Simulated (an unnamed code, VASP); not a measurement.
# One calculation of Ga3BO3, two programs

INCAR

```
  PREC = Accurate
  ENCUT = 600
  EDIFF = 1E-6
  ISMEAR = 0
  SIGMA = 0.1
  LREAL = F
  LASPH = T
  NELM = 100
  ALGO = Normal
  ISIF = 3
  LWAVE = F
  LCHARG = F
  GGA = PE
  IBRION = 2
  NSW = 90
  EDIFFG = -0.04
```

The input KPOINTS:

```
Automatic mesh
0
Gamma
  4 4 4
```

Contents of POSCAR:

```
Ga3BO3
1.0
    4.5337374400      0.0000000000      0.0000000000
    0.0000000000      4.5337374400      0.0000000000
    0.0000000000      0.0000000000      4.5337374400
Ga B O
3 1 3
Direct
    0.5000000000      0.0000000000      0.0000000000
    0.0000000000      0.5000000000      0.0000000000
    0.0000000000      0.0000000000      0.5000000000
    0.0000000000      0.0000000000      0.0000000000
    0.0000000000      0.5000000000      0.5000000000
    0.5000000000      0.0000000000      0.5000000000
    0.5000000000      0.5000000000      0.0000000000
```

Input for the unnamed code:

```yaml
crystal:
  lattice:
    - [4.53373744, 0.0, 0.0]
    - [0.0, 4.53373744, 0.0]
    - [0.0, 0.0, 4.53373744]
  atoms:
    - { symbol: Ga, position: [0.5, 0.0, 0.0] }
    - { symbol: Ga, position: [0.0, 0.5, 0.0] }
    - { symbol: Ga, position: [0.0, 0.0, 0.5] }
    - { symbol: B, position: [0.0, 0.0, 0.0] }
    - { symbol: O, position: [0.0, 0.5, 0.5] }
    - { symbol: O, position: [0.5, 0.0, 0.5] }
    - { symbol: O, position: [0.5, 0.5, 0.0] }
basis:
  ecutwfc: 420
kpoints:
  mp_grid: { grid: [4, 4, 4] }
hamiltonian:
  xc: pbe
scf:
  occupations: { method: gaussian, width: 0.1 }
  lower_state_search: "off"
output:
  forces: true
  stress: true
  eigenvalues: true
relax:
  adjacent_minimum: "off"
  f_tol: 0.04
  max_steps: 70
  cell: { stress_tol: 0.4 }
```

Alike in both runs: task relaxation of cell and atoms; functional PBE; k mesh 4 × 4 × 4; occupations gaussian, width 0.1 eV; no spin polarisation.

|  | VASP | unnamed code |
| --- | --- | --- |
| version | VASP 6.6.1 | unnamed code |
| potentials or method | VASP PAW PBE potentials, release 64 (Ga_d, B, O) | scalar-relativistic, plane waves, PAW |
| plane-wave cutoff (eV) | 600 | 420 |
| valence electrons in the cell | 60 | 60 |

```csv
,VASP,unnamed code,unnamed code less VASP
"gap on the k mesh at the Fermi level, each at its own relaxed structure (eV)",none,none,-
relaxed volume (Å³/atom),11.01,10.98,-0.029
relaxed cell length with the largest relative difference (Å),4.255,4.251,-0.0037
energy change over the relaxation (meV/atom),-153,-156,-2.8
```

A gap of «none» marks a metal or a gap that the smearing closes.

Caveats: the volume moved by over 15 % (VASP).

Run times:

|  | unnamed code | VASP |
| --- | --- | --- |
| wall time | 29 s | not given |
| run on | 1 thread | 1 core |
| processor | Arm Neoverse N1 | Intel Xeon Platinum 8488C (Sapphire Rapids) |
| launch command | `dft run input.yaml --threads 1 --pin off --max-ram 2048MiB --backend cpu --events-out ev --progress --plain --runs-dir out` | `mpirun -np 1 vasp_std > vasp.out` |

Each run was timed once on a host shared with other jobs, which can slow it. The unnamed code's time covers its whole relaxation, of 7 steps. The unnamed code was a development build.
